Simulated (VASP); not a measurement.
# LuPO4 (I222) in VASP: single point with PBEsol

Aim: the single point of LuPO4 with PBEsol.

All numbers are computed with VASP 6.6.1; they aren't measurements. Logs are shortened: lines on timing, memory, paths and dates and some standing lists are left out, and cuts for length are marked.

## (1) The cell of the first run

The typed cell holds 6 atoms: a = 4.488 Å, b = 4.787 Å, c = 4.488 Å, α = 57.77°, β = 64.42°, γ = 57.77°.

## (2) Single point, PBEsol

INCAR

```
SYSTEM = LuPO4
PREC     = Accurate       ! precision mode
ENCUT    = 600            ! plane-wave cutoff, eV
EDIFF    = 1E-6           ! SCF threshold, eV
ISMEAR   = -1             ! smearing method
SIGMA    = 0.05           ! smearing width, eV
LREAL    = .FALSE.        ! projectors in reciprocal space
LASPH    = .TRUE.         ! aspherical terms in the spheres
NELM     = 120            ! most SCF steps
ALGO     = Normal         ! electronic algorithm
ISIF     = 2              ! what is computed and relaxed
LWAVE    = .FALSE.        ! write WAVECAR
LCHARG   = .FALSE.        ! write CHGCAR
GGA      = PS             ! functional
NBANDS   = 36             ! bands
GGA_COMPAT= .FALSE.
```

KPOINTS

```
regular mesh
0
G
  6 6 6
  0 0 0
```

POSCAR

```
LuPO4
1.0
    2.0336240629      1.5992623238      3.6672560042
   -2.4466255747      1.4210954542      3.8618885090
   -0.3553472948     -2.5456984502      3.6789844273
Lu P O
1 1 4
Direct
    0.1594927645      0.0259920294     -0.1819883403
    0.6594944699      0.5259929999      0.3180099088
    0.6282867237      0.5570745253      0.6566081210
    0.6907039060      0.8644583114      0.9794149683
   -0.0019086297      0.1875238559      0.2868030190
    0.3208998848      0.4949083113      0.3492218555
```

Potentials or basis: VASP PAW PBE potentials, release 64 (Lu, P, O).

Started as:

```
cat potpaw_PBE.64/Lu/POTCAR potpaw_PBE.64/P/POTCAR potpaw_PBE.64/O/POTCAR > POTCAR
mpirun -np 1 vasp_std > vasp.out
```

OUTCAR:

```text
SYSTEM = LuPO4
   PREC = Accurate
   ENCUT = 600
   EDIFF = 1E-6
   ISMEAR = -1
   LREAL = .FALSE.
   LASPH = .TRUE.
   NELM = 120
   ISIF = 2
   GGA = PS

 ion  position               nearest neighbor table
   1  0.159  0.026  0.818-   5 2.32   4 2.32   3 2.32   6 2.32   5 2.39   4 2.39   3 2.39   6 2.39
                             2 2.95   2 2.95   2 3.38   2 3.38   2 3.38   2 3.38
   2  0.659  0.526  0.318-   6 1.54   3 1.54   4 1.54   5 1.54   1 2.95   1 2.95   1 3.38   1 3.38
                             1 3.38   1 3.38
   3  0.628  0.557  0.657-   2 1.54   1 2.32   1 2.39
   4  0.691  0.864  0.979-   2 1.54   1 2.32   1 2.39
   5  0.998  0.188  0.287-   2 1.54   1 2.32   1 2.39
   6  0.321  0.495  0.349-   2 1.54   1 2.32   1 2.39

  LATTYP: Found a base centered monoclinic cell.
 ALAT       =     7.5947088640
 B/A-ratio  =     0.6299310219
 C/A-ratio  =     0.6303664163
 COS(beta)  =    -0.6303553798

  Lattice vectors:

 A1 = (   0.3553472948,   2.5456984502,  -3.6789844273)
 A2 = (  -2.0336240629,  -1.5992623238,  -3.6672560042)
 A3 = (  -2.4466255747,   1.4210954542,   3.8618885090)

Analysis of symmetry for initial positions (statically):
=====================================================================
 Subroutine PRICEL returns:
 Original cell was already a primitive cell.

 Routine SETGRP: Setting up the symmetry group for a
 base centered monoclinic supercell.

 Subroutine GETGRP returns: Found  2 space group operations
 (whereof  1 operations were pure point group operations)
 out of a pool of  4 trial point group operations.

The static configuration has the point symmetry C_1 .
 The point group associated with its full space group is C_2 .

Analysis of symmetry for dynamics (positions and initial velocities):
=====================================================================
 Subroutine PRICEL returns:
 Original cell was already a primitive cell.

 Routine SETGRP: Setting up the symmetry group for a
 base centered monoclinic supercell.

 Subroutine GETGRP returns: Found  2 space group operations
 (whereof  1 operations were pure point group operations)
 out of a pool of  4 trial point group operations.

The dynamic configuration has the point symmetry C_1 .
 The point group associated with its full space group is C_2 .

 Subroutine INISYM returns: Found  2 space group operations
 (whereof  1 operations are pure point group operations),
 and found     1 'primitive' translations

----------------------------------------------------------------------------------------

                                     Primitive cell

  volume of cell :      67.5185

  direct lattice vectors                    reciprocal lattice vectors
     2.033624063  1.599262324  3.667256004     0.223040964  0.112988079  0.099726049
    -2.446625575  1.421095454  3.861888509    -0.225410647  0.130109830  0.068258329
    -0.355347295 -2.545698450  3.678984427     0.014287224 -0.249206238  0.100754162

  length of vectors
     4.487987679  4.787449410  4.487959304     0.269181839  0.269068258  0.269182605

  position of ions in fractional coordinates (direct lattice)
     0.159492765  0.025992029  0.818011660
     0.659494470  0.525993000  0.318009909
     0.628286724  0.557074525  0.656608121
     0.690703906  0.864458311  0.979414968
     0.998091370  0.187523856  0.286803019
     0.320899885  0.494908311  0.349221855

  ion indices of the primitive-cell ions
   primitive index   ion index
                 1           1
                 2           2
                 3           3
                 4           4
                 5           5
                 6           6

----------------------------------------------------------------------------------------

 KPOINTS: regular mesh

Automatic generation of k-mesh.
 Grid dimensions read from file:
 generate k-points for:    6    6    6

 Generating k-lattice:

  Cartesian coordinates                     Fractional coordinates (reciprocal lattice)
     0.037173494  0.018831346  0.016621008     0.166666667  0.000000000  0.000000000
    -0.037568441  0.021684972  0.011376388     0.000000000  0.166666667 -0.000000000
     0.002381204 -0.041534373  0.016792360     0.000000000  0.000000000  0.166666667

  Length of vectors
     0.044863640  0.044844710  0.044863768

  Shift w.r.t. Gamma in fractional coordinates (k-lattice)
     0.000000000  0.000000000  0.000000000

 Subroutine IBZKPT returns following result:
 ===========================================

 Found     68 irreducible k-points:

 Following reciprocal coordinates:
            Coordinates               Weight
  0.000000  0.000000  0.000000      1.000000
  0.166667  0.000000  0.000000      4.000000
  0.333333 -0.000000  0.000000      4.000000
  0.500000 -0.000000  0.000000      2.000000
 -0.000000  0.166667 -0.000000      2.000000
  0.166667  0.166667  0.000000      4.000000
[... 16 lines left out ...]
  0.500000 -0.000000  0.166667      4.000000
 -0.333333  0.000000  0.166667      4.000000
 [... further k-points ...]
   k-points           NKPTS =     68   k-points in BZ     NKDIM =     68   number of bands    NBANDS=     36
   number of dos      NEDOS =    301   number of ions     NIONS =      6
   total plane-waves  NPLWV =  51840
   dimension x,y,z NGX =    36 NGY =   40 NGZ =   36
   dimension x,y,z NGXF=    72 NGYF=   80 NGZF=   72
   ions per type =               1   1   4
   NGX,Y,Z   is equivalent  to a cutoff of  13.34, 13.89, 13.34 a.u.
   NGXF,Y,Z  is equivalent  to a cutoff of  26.67, 27.78, 26.67 a.u.
 SYSTEM =  LuPO4
   PREC   = accura    normal or accurate (medium, high low for compatibility)
   ISTART =      0    job   : 0-new  1-cont  2-samecut
   ICHARG =      2    charge: 1-file 2-atom 10-const
   ISPIN  =      1    spin polarized calculation?
   LNONCOLLINEAR =      F non collinear calculations
   LSORBIT =      F    spin-orbit coupling
   LASPH  =      T    aspherical Exc in radial PAW
   ENCUT  =  600.0 eV  44.10 Ry    6.64 a.u.   8.96  9.56  8.96*2*pi/ulx,y,z
   NELM   =    120;   NELMIN=  2; NELMDL= -5     # of ELM steps
   EDIFF  = 0.1E-05   stopping-criterion for ELM
   LREAL  =      F    real-space projection
   EDIFFG = 0.1E-04   stopping-criterion for IOM
   NSW    =      0    number of steps for IOM
   IBRION =     -1    ionic relax: 0-MD 1-quasi-New 2-CG
   NFREE  =      0    steps in history (QN), initial steepest desc. (CG)
   ISIF   =      2    stress and relaxation
   ISYM   =      2    0-nonsym 1-usesym 2-fastsym
   POTIM  = 0.5000    time-step for ionic-motion
   TEBEG  =    0.0;   TEEND  =   0.0 temperature during run
   PSTRESS=    0.0 pullay stress
   NELECT =      54.0000    total number of electrons
   NUPDOWN=      -1.0000    fix difference up-down
   EMIN   =  10.00;   EMAX   =-10.00  energy-range for DOS
   EFERMI =   0.00;   METHOD = LEGACY
   ISMEAR =    -1;   SIGMA  =   0.05  broadening in eV -4-tet -1-fermi 0-gaus
   EFERMI_NEDOS =   21; number of points for ismear=-14 and -15
   IALGO  =     38    algorithm
   IMIX   =      4    mixing-type and parameters
     AMIX     =   0.40;   BMIX     =  1.00
     AMIX_MAG =   1.60;   BMIX_MAG =  1.00
  volume/ion in A,a.u.               =      11.25        75.94
  Fermi-wavevector in a.u.,A,eV,Ry     =   1.519609  2.871644 31.418725  2.309211
  Thomas-Fermi vector in A             =   2.628572
   LORBIT       =      0    0 simple, 1 ext, 2 COOP (PROOUT), +10 PAW based schemes
   GGA     = PS    functional components
   LHFCALC =     F    Hartree Fock is set to
   AEXX    =    0.0000 exact exchange contribution
   IVDW    =     0    specifies the selected vdW correction
   LEPSILON=     F    determine dielectric tensor
   LRPA    =     F    only Hartree local field effects (RPA)
 non-spin polarized calculation
  energy-cutoff  :      600.00
  volume of cell :       67.52
 maximum number of plane-waves:      2304
   NGX = 17   NGY = 19   NGZ = 17

 number of electron      54.0000001 magnetization

 Free energy of the ion-electron system (eV)
  ---------------------------------------------------
  ext. energy  EPLUGINS =         0.00000000
  ---------------------------------------------------
  free energy    TOTEN  =       -49.29760179 eV

  energy without entropy =      -49.29760179  energy(sigma->0) =      -49.29760179

 E-fermi :   3.7546     XC(G=0): -11.4025

 val. band max:        2.7971844496   @ k =   0.5000  -0.0000   0.5000
 cond. band min:       8.0679422226   @ k =   0.5000  -0.0000   0.5000
 fundamental gap:      5.2707577730
 Fermi energy:         3.7546322463

 k-point     1 :       0.0000    0.0000    0.0000
  band No.  band energies     occupation
      1     -51.4094      2.00000
      2     -22.1982      2.00000
      3     -22.1388      2.00000
      4     -22.1383      2.00000
      5     -18.4265      2.00000
      6     -15.2353      2.00000
[... 28 lines left out ...]
     35      13.6997      0.00000
     36      13.7040      0.00000

 k-point     2 :       0.1667    0.0000    0.0000
  band No.  band energies     occupation
      1     -51.4092      2.00000
      2     -22.2398      2.00000
      3     -22.1530      2.00000
      4     -22.1430      2.00000
      5     -18.2715      2.00000
      6     -15.3058      2.00000
[... 28 lines left out ...]
     35      13.4772      0.00000
     36      13.6280      0.00000

 k-point     3 :       0.3333   -0.0000    0.0000
  band No.  band energies     occupation
      1     -51.4088      2.00000
      2     -22.3325      2.00000
      3     -22.1708      2.00000
      4     -22.1467      2.00000
      5     -17.9294      2.00000
      6     -15.5669      2.00000
[... 28 lines left out ...]
     35      13.2018      0.00000
     36      13.5781      0.00000
[... 742 lines left out ...]
 k-point    23 :       0.5000   -0.0000    0.1667
  band No.  band energies     occupation
      1     -51.4085      2.00000
      2     -22.3644      2.00000
      3     -22.1946      2.00000
      4     -22.1745      2.00000
      5     -17.7471      2.00000
      6     -15.6482      2.00000
[... 28 lines left out ...]
     35      12.9656      0.00000
     36      13.5367      0.00000

 k-point    24 :      -0.3333    0.0000    0.1667
  band No.  band energies     occupation
      1     -51.4086      2.00000
      2     -22.3167      2.00000
      3     -22.1976      2.00000
      4     -22.1667      2.00000
      5     -17.9173      2.00000
      6     -15.4968      2.00000
[... 28 lines left out ...]
     35      13.4941      0.00000
     36      13.8375      0.00000

 [... further k-points ...]

------------------------ aborting loop because EDIFF is reached ----------------------------------------

  FORCE on cell =-STRESS in cart. coord.  units (eV):
  Direction    XX          YY          ZZ          XY          YZ          ZX
  --------------------------------------------------------------------------------------
  -------------------------------------------------------------------------------------
  Total        0.0972037      0.0725754      0.0789048     -0.0210079     -0.0251956      0.0438065
  in kB        2.3065900      1.7221754      1.8723676     -0.4985054     -0.5978776      1.0395050
  external PRESSURE =       1.9670443 kB  Pullay stress =       0.0000000 kB

 VOLUME and BASIS-vectors are now :
 -----------------------------------------------------------------------------
  energy-cutoff  :      600.00
  volume of cell :       67.52
      direct lattice vectors                 reciprocal lattice vectors
     2.033624063  1.599262324  3.667256004     0.223040964  0.112988079  0.099726049
    -2.446625575  1.421095454  3.861888509    -0.225410647  0.130109830  0.068258329
    -0.355347295 -2.545698450  3.678984427     0.014287224 -0.249206238  0.100754162

 POSITION                                       TOTAL-FORCE (eV/Angst)
 -----------------------------------------------------------------------------------
     -0.02992     -1.79040      3.69473         0.000068      0.000117     -0.000000
     -0.05875      0.99263      5.61981        -0.000006     -0.000011      0.000000
     -0.31858      0.12493      6.87110        -0.003551      0.002604     -0.003430
     -1.05841     -0.16020      9.47468         0.003710     -0.002767      0.003218
      1.46903      1.13259      5.43960        -0.004261      0.001809     -0.003216
     -0.68236      0.32750      4.37288         0.004042     -0.001753      0.003428
 -----------------------------------------------------------------------------------
    total drift:                               -0.017751      0.010326     -0.035960

  FREE ENERGIE OF THE ION-ELECTRON SYSTEM (eV)
  ---------------------------------------------------
  free  energy   TOTEN  =       -49.2976017876 eV

  energy  without entropy=      -49.2976017875  energy(sigma->0) =      -49.29760179
```

Run time: 4.9 min. Hardware: 1 thread of Intel Xeon 8259CL, shared host; peak memory 0.36 GiB.

What came out:

```yaml
Free_energy: -49.2976 eV
Pressure: 0.2 GPa
Largest_force: 0.006 eV/Å
Band_gap_on_the_k_mesh: 5.27 eV
```

Forces on the atoms (eV/Å):
```
Lu   0.000  0.000  0.000
P    0.000  0.000  0.000
O   -0.004  0.003 -0.003
O    0.004 -0.003  0.003
O   -0.004  0.002 -0.003
O    0.004 -0.002  0.003
```

Levels at points of the mesh, in eV from the valence-band top:
```csv
k point,band 24,band 25,band 26,band 27,band 28,band 29,band 30,band 31
"(0.00, 0.00, 0.00)",-1.90,-1.67,-1.31,-1.31,5.28,5.55,7.80,8.02
"(0.50, 0.00, 0.00)",-2.28,-1.83,-1.65,-0.55,5.65,6.95,6.97,7.41
"(0.00, 0.50, 0.00)",-2.28,-1.83,-1.65,-0.55,5.65,6.95,6.97,7.41
"(0.50, 0.50, 0.00)",-2.14,-1.66,-0.88,-0.85,6.41,6.65,7.23,7.69
"(0.50, 0.00, 0.50)",-2.56,-1.02,-1.02,0.00,5.27,6.72,6.82,6.82
"(0.50, 0.50, 0.50)",-2.28,-1.83,-1.65,-0.55,5.65,6.95,6.97,7.41
```

Caveat: the PAW data sets were made with another functional, which shifts forces and pressure a little; spin-orbit coupling is left out, which moves the levels of the heavy elements.
